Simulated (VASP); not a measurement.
Method: PBE GGA, VASP's PBE PAW potentials (set 64) (plane waves; VASP).

VASP ran on this input.

### POSCAR
```
TlBr
1
    4.0486651637     0.0000000000     0.0000000000
    0.0000000000     4.0486651637     0.0000000000
    0.0000000000     0.0000000000     4.0486651637
Tl Br
1 1
Direct
  0.0000000000   0.0000000000   0.0000000000
  0.5000000000   0.5000000000   0.5000000000
```

**INCAR**
```
SYSTEM = TlBr
PREC = Normal; ENCUT = 400; LREAL = F
LASPH = T
EDIFF = 1E-5; NELM = 100; NELMIN = 4
ALGO = Fast; LMAXMIX = 4
ISMEAR = 0; SIGMA = 0.05
GGA = PE
IBRION = 2; NSW = 20; ISIF = 2
EDIFFG = -0.03
LWAVE = F; LCHARG = F
```

KPOINTS:
```
Regular mesh
0
gamma
 7 7 7
0 0 0
```

POTCAR, in this order: Tl_d Br (PBE.64 set). Program: vasp_std.

The resulting files:

### OSZICAR
```
       N       E                     dE             d eps       ncg     rms          rms(c)
DAV:   1     0.862229631340E+02    0.86223E+02   -0.85974E+03   576   0.999E+02
DAV:   2    -0.242640617473E+01   -0.88649E+02   -0.85974E+02   698   0.223E+02
DAV:   3    -0.582966450103E+01   -0.34033E+01   -0.33976E+01   608   0.397E+01
DAV:   4    -0.584730182579E+01   -0.17637E-01   -0.17637E-01   674   0.360E+00
DAV:   5    -0.584747109984E+01   -0.16927E-03   -0.16927E-03   644   0.334E-01    0.257E+00
RMM:   6    -0.557482664211E+01    0.27264E+00   -0.32055E-01   560   0.257E+00    0.150E+00
RMM:   7    -0.554665001885E+01    0.28177E-01   -0.14248E-01   560   0.155E+00    0.866E-01
RMM:   8    -0.554854266857E+01   -0.18926E-02   -0.28260E-02   560   0.116E+00    0.318E-01
RMM:   9    -0.554555156695E+01    0.29911E-02   -0.44584E-03   560   0.391E-01    0.141E-01
RMM:  10    -0.554554917882E+01    0.23881E-05   -0.89265E-04   560   0.163E-01    0.264E-02
RMM:  11    -0.554557888701E+01   -0.29708E-04   -0.21201E-04   487   0.733E-02    0.234E-02
RMM:  12    -0.554557691039E+01    0.19766E-05   -0.22520E-05   400   0.306E-02
   1 F= -.55455769E+01 E0= -.55455769E+01  d E =-.554558E+01
```

**OUTCAR**
```
------------------------ aborting loop because EDIFF is reached ----------------------------------------
  FORCE on cell =-STRESS in cart. coord.  units (eV):
  Direction    XX          YY          ZZ          XY          YZ          ZX
  --------------------------------------------------------------------------------------
  Total       -0.0101073     -0.0101073     -0.0101073     -0.0000000      0.0000000      0.0000000
  in kB       -0.2440110     -0.2440110     -0.2440110     -0.0000000      0.0000000      0.0000000
  external PRESSURE =      -0.2440110 kB  Pullay stress =       0.0000000 kB
  volume of cell :       66.36
      direct lattice vectors                 reciprocal lattice vectors
     4.048665164  0.000000000  0.000000000     0.246994987  0.000000000  0.000000000
     0.000000000  4.048665164  0.000000000     0.000000000  0.246994987  0.000000000
     0.000000000  0.000000000  4.048665164     0.000000000  0.000000000  0.246994987
  FREE ENERGIE OF THE ION-ELECTRON SYSTEM (eV)
  ---------------------------------------------------
  free  energy   TOTEN  =        -5.5455769104 eV

  energy  without entropy=       -5.5455769104  energy(sigma->0) =       -5.54557691

 reached required accuracy - stopping structural energy minimisation
```
(Selected blocks of OUTCAR.)

The compound is TlBr in the CsCl type structure. It was relaxed first.
